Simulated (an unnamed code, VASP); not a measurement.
**One calculation of SiWSN2, two programs**

```xyz
5
Lattice="3.5985 0.0000 0.0000 0.0000 3.5985 0.0000 0.0000 0.0000 4.4064" Properties=species:S:1:pos:R:3 pbc="T T T"
Si    0.0000    0.0000    0.0000
W     1.7993    1.7993    2.2032
S     0.0000    0.0000    2.2032
N     1.7993    0.0000    0.0000
N     0.0000    1.7993    0.0000
```

Alike in both runs: task relaxation of cell and atoms; functional PBE; k mesh 6 × 6 × 4; occupations gaussian, width 0.1 eV; no spin polarisation.

```csv
,VASP,unnamed code
version,VASP 6.6.1,unnamed code
potentials or method,"VASP PAW PBE potentials, release 64 (Si, W_sv, S, N)","scalar-relativistic, plane waves, PAW"
plane-wave cutoff (eV),600,420
valence electrons in the cell,34,34
```

```tsv
	VASP	unnamed code	unnamed code less VASP
gap on the k mesh at the Fermi level, each at its own relaxed structure (eV)	none	none	-
relaxed volume (Å³/atom)	11.52	11.52	-0.001
relaxed cell length with the largest relative difference (Å)	4.549	4.564	+0.0147
energy change over the relaxation (meV/atom)	-6	-7	-0.8
```

A gap of «none» marks a metal or a gap that the smearing closes.

Caveats: the bands computed are all filled at some k points, so no gap is given. Spin-orbit coupling is left out, which matters for the levels of W.

Time and hardware:

|  | VASP | unnamed code |
| --- | --- | --- |
| wall time | not given | 23 s |
| run on | 1 core | 1 thread |
| processor | AMD EPYC 9R45 (Zen 5) | Intel Xeon Platinum 8488C (Sapphire Rapids) |
| launch command | `mpirun -np 1 vasp_std > vasp.out` | `dft run input.yaml --threads 1 --pin off --max-ram 2048MiB --backend cpu --events-out ev --progress --plain --runs-dir out` |

Each run was timed once on a shared host, so it is rough. The unnamed code's time covers its whole relaxation, of 6 steps. The unnamed code was a development build. These times show the scale of the cost.
